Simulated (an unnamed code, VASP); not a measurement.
# Cross-check of Pt (linear Pt chain) between VASP and the unnamed code

Wanted: the spread between two codes on one cell, functional and k mesh. The structure shown is the end of the unnamed-code relaxation below.

Calculated with the unnamed code; plane waves, with VASP 6.6.1 beside it; LDA.

## (1) Set-up

The cell holds 1 atom: 1 Pt. Its edges and angles: a = 7.500 Å, b = 7.500 Å, c = 2.303 Å, α = 90.0°, β = 90.0°, γ = 90.0°. Vacuum lies along a and b. The structure's axis is c.

## (2) the unnamed code: relaxation, LDA

The unnamed code runs on its default PAW (the set named soft_2) files.

This run makes the geometry at which the two programs are then compared.

input.yaml

```yaml
crystal:
  lattice:
    - [7.5, 0.0, 0.0]
    - [0.0, 7.5, 0.0]
    - [0.0, 0.0, 2.5296]
  atoms:
    - { symbol: Pt, position: [0.5, 0.5, 0.0], spin: 0.6 }
magnetization:
  spin_polarized: true
kpoints:
  mp_grid: { grid: [1, 1, 32] }
scf:
  occupations: { method: fermi_dirac, width: 0.05 }
hamiltonian:
  xc: lda
relax:
  cell: { fix: [a, b, alpha, beta, gamma] }
  max_steps: 60
```

The run is started by

```console
dft run input.yaml --threads 4 --pin off --max-ram 8192MiB --backend cpu --events-out ev --progress --plain --runs-dir out
```

Numbers of over 12 decimals in the logs are rounded to 6 here.

Log:

```text
Engine: dft, aarch64-unknown-linux-gnu
Pseudopotentials: kind: paw
Pseudopotential: Pt, paw, valence charge 18, recommended cutoff 420 eV (normal), Pt.paw
Functional definition: SPW92
  exchange = slater_x
  correlation = pw_c
Crystal: 1 atoms, lattice volume = 142.290 Å³
Basis set: ecut = 420 eV, 2777 PW (Γ)
Bands: 14, of which v1, the nominal top of the filled ones, is band 9 counted from 1 (8 counted from 0)
Symmetry: 16 space group operations
Space group: P4/mmm (ITA 123), of the structure as read, at distance tolerance 5.2e-5 Å
Magnetic group: BNS 123.339 (UNI 999), of the structure as read, at distance tolerance 5.2e-5 Å
k-points: 17 of 32
Non-local potential: Pt, projectors of the file, l = 0: 3, l = 1: 2, l = 2: 2, l = 3: 1
PAW form: soft (Blöchl's): semilocal exchange-correlation on the pseudo side does not see the compensation charge
PAW frozen core: Pt, regenerated for the run's functional, and the local potential with it (the file was generated under x = pbe(κ = 0.804, μ = 0.219515), c = pbe(β = 0.066725))
PAW one-centre angular grid: Pt, 590 points (default); XC on 64 Gauss nodes
Initial density: superposition of atomic densities (neutral atoms: chi_scale 0, normalization atom)
Starting moments: Σ|m| = 0.6 μB on 1 of 1 site
Initial wavefunctions: pseudopotential atomic-orbital guess
Functional: x = slater, c = lda
SCF iter   1: F=—  HF=-12241.059230 eV  |F-HF|=—  |Δ(HF+E_count)|=         —  Δρ=1.23e-2 (↑1.23e-2 ↓1.19e-2)  dr2=5.79e-1  dr2_m=6.48e-3  M=0.539 μB ∫|m|=0.540 μB  β_m=0.30  ethr=3.10e-3  ⟨swp⟩=5.3  Hψ=2352  notcnv=0
Mixer restart at iter 1: flushing history
preconditioner: auto → LDOS  [metal: Δε(μ)=0.046 eV  Ē_g=7.497 eV  σ=0.050 eV  W_gap=0.22  n_scr=20 (ndim 8)  ℏωp=9.8 eV  f_vac=0.709  D(μ)=3.64/eV (n_scr^D=20)]
spin=Collinear: LDOS preconditioning applied to the charge; magnetization (m = ρ↑ − ρ↓) channel mixes plain (no charge-response kernel on spin).
SCF iter   2: F=—  HF=-12241.099980 eV  |F-HF|=—  |Δ(HF+E_count)|=   4.08e-2  Δρ=7.41e-3 (↑7.41e-3 ↓7.34e-3)  dr2=1.77e-1  dr2_m=4.33e-3  M=0.520 μB ∫|m|=0.521 μB  β_m=0.49  ethr=3.10e-3  ⟨swp⟩=1.6  Hψ=789  notcnv=0
SCF iter   3: F=—  HF=-12241.242474 eV  |F-HF|=—  |Δ(HF+E_count)|=         —  Δρ=5.89e-3 (↑5.51e-3 ↓5.89e-3)  dr2=1.00e-2  dr2_m=3.49e-2  M=0.214 μB ∫|m|=0.214 μB  β_m=0.49  ethr=9.81e-4  ⟨swp⟩=2.1  Hψ=808  notcnv=0  defer=10
Mixer restart at iter 3: flushing history
SCF iter   4: F=—  HF=-12241.255600 eV  |F-HF|=—  |Δ(HF+E_count)|=   1.31e-2  Δρ=4.08e-3 (↑4.08e-3 ↓3.74e-3)  dr2=2.55e-3  dr2_m=1.79e-2  M=0.146 μB ∫|m|=0.146 μB  β_m=0.74  ethr=5.57e-5  ⟨swp⟩=2.9  Hψ=972  notcnv=0  defer=10
SCF iter   5: F=—  HF=-12241.265123 eV  |F-HF|=—  |Δ(HF+E_count)|=   9.52e-3  Δρ=8.47e-4 (↑4.82e-4 ↓8.47e-4)  dr2=1.10e-3  dr2_m=2.46e-4  M=0.025 μB ∫|m|=0.025 μB  β_m=0.71  ethr=1.42e-5  ⟨swp⟩=2.0  Hψ=918  notcnv=0  defer=10
SCF iter   6: F=—  HF=-12241.264717 eV  |F-HF|=—  |Δ(HF+E_count)|=   4.06e-4  Δρ=3.48e-4 (↑1.14e-4 ↓3.48e-4)  dr2=3.01e-5  dr2_m=5.91e-5  M=0.011 μB ∫|m|=0.011 μB  β_m=0.85  ethr=6.09e-6  ⟨swp⟩=2.6  Hψ=830  notcnv=0  defer=10
SCF iter   7: F=—  HF=-12241.264816 eV  |F-HF|=—  |Δ(HF+E_count)|=   9.92e-5  Δρ=8.34e-5 (↑7.42e-5 ↓8.34e-5)  dr2=2.96e-6  dr2_m=6.88e-6  M=0.003 μB ∫|m|=0.003 μB  β_m=0.84  ethr=1.67e-7  ⟨swp⟩=2.4  Hψ=785  notcnv=0  defer=10
SCF iter   8: F=—  HF=-12241.264816 eV  |F-HF|=—  |Δ(HF+E_count)|=   3.73e-7  Δρ=1.12e-5 (↑5.54e-6 ↓1.12e-5)  dr2=2.09e-7  dr2_m=5.29e-8  M=0.000 μB ∫|m|=0.000 μB  β_m=0.92  ethr=1.64e-8  ⟨swp⟩=2.6  Hψ=735  notcnv=0  defer=10
SCF iter   9: F=—  HF=-12241.264817 eV  |F-HF|=—  |Δ(HF+E_count)|=   5.69e-7  Δρ=3.51e-6 (↑2.90e-6 ↓3.51e-6)  dr2=8.38e-9  dr2_m=8.34e-9  M=0.000 μB ∫|m|=0.000 μB  β_m=0.92  ethr=1.16e-9  ⟨swp⟩=2.0  Hψ=707  notcnv=0  defer=10
SCF iter  10: F=—  HF=-12241.264817 eV  |F-HF|=—  |Δ(HF+E_count)|=   4.88e-9  Δρ=5.58e-7 (↑5.58e-7 ↓3.41e-7)  dr2=3.71e-10  dr2_m=1.46e-10  M=0.000 μB ∫|m|=0.000 μB  β_m=0.88  ethr=4.66e-11  ⟨swp⟩=2.4  Hψ=777  notcnv=0  defer=10
SCF iter  11: F=-12241.264817 eV  HF=-12241.264817 eV  |F-HF|=1.09e-11  |Δ(HF+E_count)|=  1.53e-10  Δρ=1.05e-7 (↑1.05e-7 ↓1.01e-7)  dr2=1.16e-11  dr2_m=5.62e-12  M=0.000 μB ∫|m|=0.000 μB  ethr=2.06e-12  ⟨swp⟩=1.0  Hψ=1377  notcnv=0
[...]
SCF iter   6: F=-12241.637439 eV  HF=-12241.637439 eV  |F-HF|=1.20e-10  |Δ(HF+E_count)|=   6.10e-9  Δρ=3.33e-7 (↑3.07e-7 ↓3.33e-7)  dr2=8.18e-11  dr2_m=7.30e-11  M=-0.000 μB ∫|m|=0.000 μB  β_m=0.91  ethr=4.55e-11  ⟨swp⟩=1.8  Hψ=1343  notcnv=0
SCF iter   7: F=-12241.637439 eV  HF=-12241.637439 eV  |F-HF|=1.27e-11  |Δ(HF+E_count)|=  1.53e-10  Δρ=6.85e-8 (↑4.34e-8 ↓6.85e-8)  dr2=2.12e-11  dr2_m=2.96e-13  M=-0.000 μB ∫|m|=0.000 μB  ethr=1.00e-12  ⟨swp⟩=1.0  Hψ=1249  notcnv=0
the starting moments were not kept: the SCF closed with an absolute magnetisation of 6.1e-7 μB, where they sum to 0.6 μB in size (1 site). That is at most 0.1 of that sum. Measured as dr2_m measures the in/out step, that magnetisation stands 1.7e-13 eV from none, at or under the dr2_threshold of 1.0e-7 eV: it is no larger than a step whose dr2_m would equal this threshold.
SCF 4 converged in 7 iterations: F = -12241.637439 eV  dr2 = 2.12e-11
relax step   4: F+E_penalty+E_count = -12241.63743877 eV  Δ(F+E_penalty+E_count) = -3.834e-3 eV  max|allowed force component| = 0.000e0 eV/Å  Δτ_max = 0.0000 Å  P = -0.176 GPa  Ω = 129.854 Å³  energy of the carried Pulay correction = +8.344e-4 eV  fix = [a, b, alpha, beta, gamma]  reactions: a -0.096, b -0.096 GPa  (7 SCF iters, dr2 threshold 1.00e-7 eV, accepted)
[...]
relax step   5: F+E_penalty+E_count = -12241.63779677 eV  Δ(F+E_penalty+E_count) = -3.580e-4 eV  max|allowed force component| = 0.000e0 eV/Å  Δτ_max = 0.0000 Å  P = -0.066 GPa  Ω = 129.540 Å³  energy of the carried Pulay correction = +8.556e-4 eV  fix = [a, b, alpha, beta, gamma]  reactions: a -0.096, b -0.096 GPa  (6 SCF iters, dr2 threshold 1.00e-7 eV, accepted)
[...]
relax step   6: F+E_penalty+E_count = -12241.63690893 eV  Δ(F+E_penalty+E_count) = +8.878e-4 eV  max|allowed force component| = 0.000e0 eV/Å  Δτ_max = 0.0000 Å  P = -0.067 GPa  Ω = 129.540 Å³  fix = [a, b, alpha, beta, gamma]  reactions: a -0.095, b -0.095 GPa  stress off target by 1.08e-2 GPa on what of the cell is left free  SCF on the basis re-selected at this cell (its energy is not comparable with the rows above)  (7 SCF iters)
basis re-selected at this cell: Δ(F+E_penalty+E_count) = +8.878e-4 eV, ΔP = -0.000 GPa vs the last step (what re-selecting the basis moved, of the pressure what is left beyond the Pulay correction that the steps carried, after the strain that the cell walked since its last selection, with what the two solves' SCF thresholds leave and, on support functions, any second-order correction that the steps lacked; it is no measure of the basis error at this ecutwfc). The dense FFT grid was sized anew with the basis: this SCF ran on 54×54×16 points, the steps before it on 54×54×18, so part of this shift can come from that change (see relax.cell in the input reference). [rest of the remark cut]
SCF converged after 7 iterations
Magnetization: 0.0000 μB (9.0000 up, 9.0000 down)
Absolute magnetization: 0.0000 μB (∫|ρ↑−ρ↓|, with the PAW one-centre terms)
Spin contamination: 0.0000 ħ² per cell (⟨S²⟩ above its minimum at these occupations)
Per-site moments (μB) at R_I (Å): [(1.1808166836816955e-9, 0.949959)]
Free energy (F): -12241.636909 eV
Harris-Foulkes:  -12241.636909 eV  (|F-HF|=0.00e0)
Internal energy: -12241.624877 eV  (E = F + TS)
E sigma→0 (E₀):  -12241.630893 eV
Entropy (-TS):   -0.012032 eV (-12.032 meV/atom)
Fermi energy:    -2.962833 eV
--- Per-component energies (eV) ---
  E_band       = -582.534708
  E_kinetic    = 637.658817
  E_local      = -5476.805917  (includes V_loc(G=0)·N_el)
  E_nonlocal   = 209.290702
  E_hartree    = 2321.807130
  E_xc         = -256.969622
  E_vxc        = -298.236863  (∫ρ·V_xc dr)
  E_paw        = -9179.219473  (= ΣΔE_a)
  E_vpaw       = -298.055887  (= ΣTr[D̂ρ^β])
  E_aug_tail   = 0.000181  (compensation charges beyond the density's cutoff)
  E_ewald      = -497.850564
  E_core_change = 0.463869  (= ΣΔE_core)
  E_smearing   = -0.012032  (= −TS)
  E_closure    = -0.000000  (closes the sum)
  Σ components = -12241.636909   (vs F -12241.636909, Δ=0.00e0)
--- Forces (eV/Å), atoms counted from 1 ---
  atom   1  Pt     0.00000000     0.00000000     0.00000000
  max |Σ_I F_I| component: 1.77e-28 eV/Å
--- Stress (GPa, compression-positive) ---
       -0.094695       0.000000       0.000000
        0.000000      -0.094695       0.000000
        0.000000       0.000000      -0.010768
  P = ⅓ Tr σ = -0.0667 GPa (-0.667 kbar)
--- Relaxed structure (5 steps of the walk, 5 accepted, 1 SCFs on fresh bases) ---
  F+E_penalty+E_count = -12241.63690893 eV   max|allowed force component| = 0.000e0 eV/Å   (the final SCF, on the basis selected at the relaxed cell)
  cell:  # Å, volume = 129.5399 Å³
    - [7.5, 0.0, 0.0]
    - [0.0, 7.5, 0.0]
    - [0.0, 0.0, 2.302931]
  atoms:
    - { symbol: Pt, position: [0.5, 0.5, 0.0] }
```

Run time: 9.2 s. Hardware: 4 threads of Arm Neoverse V1, shared host.

In the SCF lines HF is the Harris–Foulkes energy and dr2 the Hartree energy of the density residual, in eV; the loop may stop once dr2 is under the threshold and the program's other checks hold. Hψ counts applications of the Hamiltonian.

## (3) VASP: single point, LDA

The same cell, functional (in two slightly different forms), mesh and smearing now go to VASP, with its own data sets.

Lines of VASP's logs that name or quote its potential files are left out.

INCAR

```
SYSTEM = Pt
PREC = Accurate
ENCUT = 500
EDIFF = 1E-06
NELM = 200
ISMEAR = -1
SIGMA = 0.05
LREAL = .FALSE.
ALGO = Normal
GGA = PW92
NBANDS = 11
ISPIN = 2
MAGMOM = 0
LASPH = .TRUE.
LMAXMIX = 4
LORBIT = 11
LWAVE = .FALSE.
LCHARG = .FALSE.
ISIF = 2
GGA_COMPAT = .FALSE.
```

POSCAR

```
Pt
1.0
    7.5000000000      0.0000000000      0.0000000000
    0.0000000000      7.5000000000      0.0000000000
    0.0000000000      0.0000000000      2.3029311018
Pt
1
Direct
    0.5000000000      0.5000000000      0.0000000000
```

KPOINTS

```
Automatic mesh
0
Gamma
1 1 32
0 0 0
```

Potentials, in the order of the species: Pt (LDA family, release 64).

The run is started by

```console
mpirun -np 1 vasp_std
```

Log:

```text
[banner, memory and clock lines left out]
running    1 mpi-ranks, on    1 nodes
 distrk:  each k-point on    1 cores,    1 groups
 distr:  one band on    1 cores,    1 groups

 POSCAR found type information on POSCAR Pt
 POSCAR found :  1 types and       1 ions
|                                                                             |
|               ----> ADVICE to this user running VASP <----                  |
|                                                                             |
|     You enforced a specific xc type in the INCAR file but a different       |
|     [... a line on the potential file left out ...]
|     I HOPE YOU KNOW WHAT YOU ARE DOING!                                     |
|                                                                             |

 LDA part: xc-table for (Slater(with rela. corr.)+PW92), standard interpolation
 POSCAR, INCAR and KPOINTS ok, starting setup
 FFT: planning ... GRIDC
 FFT: planning ... GRID_SOFT
 FFT: planning ... GRID
 WAVECAR not read
 entering main loop
       N       E                     dE             d eps       ncg     rms          rms(c)
DAV:   1     0.543428230230E+02    0.54343E+02   -0.33692E+03   748   0.632E+02
DAV:   2    -0.156967210827E+01   -0.55912E+02   -0.49309E+02  1112   0.109E+02
DAV:   3    -0.448123204021E+01   -0.29116E+01   -0.28186E+01   865   0.296E+01
DAV:   4    -0.450370260682E+01   -0.22471E-01   -0.22422E-01   866   0.284E+00
DAV:   5    -0.450411367898E+01   -0.41107E-03   -0.41106E-03   929   0.429E-01    0.737E+00
DAV:   6    -0.418027416041E+01    0.32384E+00   -0.11018E+00   794   0.656E+00    0.480E+00
DAV:   7    -0.414522272172E+01    0.35051E-01   -0.30180E-02   799   0.979E-01    0.223E+00
DAV:   8    -0.413893993908E+01    0.62828E-02   -0.62343E-03   763   0.518E-01    0.138E-01
DAV:   9    -0.413888787637E+01    0.52063E-04   -0.55891E-04   795   0.126E-01    0.338E-02
DAV:  10    -0.413893365818E+01   -0.45782E-04   -0.27370E-05   794   0.340E-02    0.949E-03
DAV:  11    -0.413896516598E+01   -0.31508E-04   -0.24900E-06   798   0.674E-03    0.497E-03
DAV:  12    -0.413899968694E+01   -0.34521E-04   -0.27366E-06   786   0.684E-03    0.247E-03
DAV:  13    -0.413903721751E+01   -0.37531E-04   -0.54516E-06   786   0.833E-03    0.176E-03
DAV:  14    -0.413905535015E+01   -0.18133E-04   -0.45294E-06   748   0.508E-03    0.741E-04
DAV:  15    -0.413905584857E+01   -0.49842E-06   -0.43392E-08   867   0.627E-04
   1 F= -.41390558E+01 E0= -.41330253E+01  d E =-.120610E-01  mag=     0.0000
```

From OUTCAR (step 3):

```text
ion  position               nearest neighbor table
   1  0.500  0.500  0.000-

  LATTYP: Found a simple tetragonal cell.
 ALAT       =     7.5000000000
 C/A-ratio  =     0.3070574802

 Subroutine GETGRP returns: Found 16 space group operations
 (whereof 16 operations were pure point group operations)

The static configuration has the point symmetry D_4h.

 Found     17 irreducible k-points:

   k-points           NKPTS =     17   k-points in BZ     NKDIM =     17   number of bands    NBANDS=     11

   dimension x,y,z NGX =    56 NGY =   56 NGZ =   18
   dimension x,y,z NGXF=   112 NGYF=  112 NGZF=   36

   ENCUT  =  500.0 eV  36.75 Ry    6.06 a.u.  13.67 13.67  4.20*2*pi/ulx,y,z

   NELECT =      10.0000    total number of electrons

 k-points in reciprocal lattice and weights: Automatic mesh
   0.00000000  0.00000000  0.00000000       0.031
   0.00000000  0.00000000  0.03125000       0.062
   0.00000000  0.00000000  0.06250000       0.062
   0.00000000  0.00000000  0.09375000       0.062
   0.00000000  0.00000000  0.12500000       0.062
   0.00000000  0.00000000  0.15625000       0.062
   0.00000000  0.00000000  0.18750000       0.062
   0.00000000  0.00000000  0.21875000       0.062
   0.00000000  0.00000000  0.25000000       0.062
[...]
0.00000000  0.00000000  0.46875000       0.062
   0.00000000  0.00000000  0.50000000       0.031

 average (electrostatic) potential at core
       1 -77.6877

 E-fermi :  -4.3927

 spin component 1
 k-point     1 :       0.0000    0.0000    0.0000
  band No.  band energies     occupation
      1     -11.9007      1.00000
      2      -6.3630      1.00000
      3      -6.1172      1.00000
      4      -6.1129      1.00000
      5      -3.4086      0.00000
      6      -3.4086      0.00000
      7      -0.9165      0.00000
      8      -0.9165      0.00000
      9       1.4554      0.00000
    ...

 k-point     2 :       0.0000    0.0000    0.0312
  band No.  band energies     occupation
      1     -11.8258      1.00000
      2      -6.3425      1.00000
      3      -6.1062      1.00000
      4      -6.1020      1.00000
      5      -3.5381      0.00000
      6      -3.5381      0.00000
      7      -0.8129      0.00000
      8      -0.8129      0.00000
      9       1.4821      0.00000
    ...

 k-point     3 :       0.0000    0.0000    0.0625
  band No.  band energies     occupation
      1     -11.6022      1.00000
      2      -6.2811      1.00000
      3      -6.0737      1.00000
      4      -6.0696      1.00000
      5      -3.8746      0.00003
      6      -3.8746      0.00003
      7      -0.5495      0.00000
      8      -0.5495      0.00000
      9       1.5622      0.00000
    ...

 k-point     4 :       0.0000    0.0000    0.0938
  band No.  band energies     occupation
      1     -11.2337      1.00000
      2      -6.1792      1.00000
      3      -6.0206      1.00000
      4      -6.0166      1.00000
      5      -4.3307      0.22444
      6      -4.3307      0.22444
      7      -0.2017      0.00000
      8      -0.2017      0.00000
      9       1.6956      0.00000
    ...

 k-point     5 :       0.0000    0.0000    0.1250
  band No.  band energies     occupation
    ...
      2      -6.0373      1.00000
      3      -5.9481      1.00000
      4      -5.9444      1.00000
      5      -4.8459      0.99988
      6      -4.8459      0.99988
      7       0.1876      0.00000
      8       0.1876      0.00000
      9       1.8823      0.00000
     10       3.1954      0.00000
     11       5.1096      0.00000

 k-point     6 :       0.0000    0.0000    0.1562
  band No.  band energies     occupation
    ...
      2      -5.8585      1.00000
      3      -5.8558      1.00000
      4      -5.8550      1.00000
      5      -5.3840      1.00000
      6      -5.3840      1.00000
      7       0.6028      0.00000
      8       0.6028      0.00000
      9       2.1224      0.00000
     10       3.4297      0.00000
     11       5.3912      0.00000

  Total       -0.0886864     -0.0886864     -0.0667619      0.0000000      0.0000000     -0.0000000
  in kB       -1.0968925     -1.0968925     -0.8257262      0.0000000      0.0000000     -0.0000000
  external PRESSURE =      -1.0065037 kB  Pullay stress =       0.0000000 kB

  energy-cutoff  :      500.00
  volume of cell :      129.54
      direct lattice vectors                 reciprocal lattice vectors
     7.500000000  0.000000000  0.000000000     0.133333333  0.000000000  0.000000000
     0.000000000  7.500000000  0.000000000     0.000000000  0.133333333  0.000000000
     0.000000000  0.000000000  2.302931102     0.000000000  0.000000000  0.434229230

 POSITION                                       TOTAL-FORCE (eV/Angst)
 -----------------------------------------------------------------------------------
      3.75000      3.75000      0.00000         0.000000      0.000000      0.000000
 -----------------------------------------------------------------------------------
    total drift:                                0.000000      0.000000      0.000000

  FREE ENERGIE OF THE ION-ELECTRON SYSTEM (eV)
  ---------------------------------------------------
  free  energy   TOTEN  =        -4.1390558486 eV

  energy  without entropy=       -4.1269948023  energy(sigma->0) =       -4.13302533

 total charge
# of ion       s       p       d       tot
------------------------------------------
    1        0.792   0.278   8.074   9.144

 magnetization (x)
# of ion       s       p       d       tot
------------------------------------------
    1       -0.000   0.000   0.000   0.000

[... 3 further parts left out ...]
```

## (4) Differences

Known differences besides the potentials themselves: the data sets hold 18 valence electrons in the unnamed code (on its default PAW (the set named soft_2) files) and 10 in VASP; the cutoff is 420 eV in the unnamed code and 500 eV in VASP; VASP's log shows a relativistic correction to its local exchange, the unnamed code's none; the unnamed code's pressure holds a Pulay correction, VASP's none. Total energies have different zeros and are not compared.

Both answers:

| quantity | unnamed code | VASP | difference |
| --- | --- | --- | --- |
| pressure (GPa) | -0.07 | -0.10 | +0.03 |

## (5) Results

| Property | Result |
| --- | --- |
| difference in pressure (single point, LDA) | 0.034 GPa |

In words: The difference in pressure is 0.034 GPa (single point, LDA), within the 1 GPa picked in this series as the mark of a large difference. The data sets hold unlike numbers of valence electrons (18 in the unnamed code and 10 in VASP), so part of the differences may come from the potentials. Such differences can come from data sets, numerical settings and the points named under the comparisons, not from the functional's error against experiment.

[Lines on the potential files, build, host, timing and source positions are cut from VASP's logs without a mark.]

[Logs are printed without paths, hosts, clocks, repeated set-up lines and the standing remarks that a program may print on its own settings, such as how far it seeks lower states.]

[Hosts, paths, dates, database ids (printed as entryN), source tags and the programs' standing remarks are cut or masked in the printed files.]

[VASP runs that did not converge can be left out without a line of their own.]
